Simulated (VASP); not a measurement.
Method: PBE GGA, VASP's PBE PAW potentials (set 64) (plane waves; VASP).

VASP ran on this input.

INCAR:
```
SYSTEM = FeO
PREC = Accurate; ENCUT = 600; LREAL = .FALSE.
LASPH = .TRUE.
EDIFF = 1E-7; NELM = 100; ALGO = Normal
LMAXMIX = 4
ISMEAR = 1; SIGMA = 0.1
GGA = PE
MAGMOM = 3.4 -3.4 2*0.0
ISPIN = 2
ISIF = 2
LWAVE = .FALSE.; LCHARG = .FALSE.; LORBIT = 10
```

### KPOINTS
```
Automatic mesh
0
gamma
  12 12 12
```

**POSCAR**
```
FeO
1
    4.5085765519     2.4860809137     2.4860809137
    2.4860809137     4.5085765519     2.4860809137
    2.4860809137     2.4860809137     4.5085765519
Fe O
2 2
Direct
  0.0000000000   0.0000000000   0.0000000000
  0.5000000000   0.5000000000   0.5000000000
  0.2500000000   0.2500000000   0.2500000000
  0.7500000000   0.7500000000   0.7500000000
```

POTCAR, in this order: Fe O (PBE.64 set). Program: vasp_std.

What does the run give for the energy per atom (σ→0), cell moment, band gap (on the k-mesh)?

| Item | Value |
|---|---|
| energy per atom (σ→0) | -7.487 eV/atom |
| cell moment | 0.00 μB |
| band gap (on the k-mesh) | none (metal, semimetal or under 0.01 eV) |

OSZICAR:
```
...
DAV:  11    -0.299504130444E+02   -0.10176E-02   -0.24721E-02 21190   0.168E+00    0.955E-02
DAV:  12    -0.299504574671E+02   -0.44423E-04   -0.58508E-04 19076   0.274E-01    0.669E-02
DAV:  13    -0.299504657152E+02   -0.82481E-05   -0.15471E-04 17290   0.284E-01    0.497E-02
DAV:  14    -0.299504540073E+02    0.11708E-04   -0.51052E-05 20924   0.187E-01    0.107E-02
DAV:  15    -0.299504546107E+02   -0.60339E-06   -0.59737E-06 17114   0.259E-02    0.869E-03
DAV:  16    -0.299504547203E+02   -0.10953E-06   -0.89668E-07 16344   0.145E-02    0.241E-03
DAV:  17    -0.299504546875E+02    0.32738E-07   -0.95325E-08  7066   0.620E-03
   1 F= -.29950455E+02 E0= -.29949247E+02  d E =-.362366E-02  mag=     0.0000
```

The compound is FeO in the rock salt, AFM-II order structure. It was relaxed first.
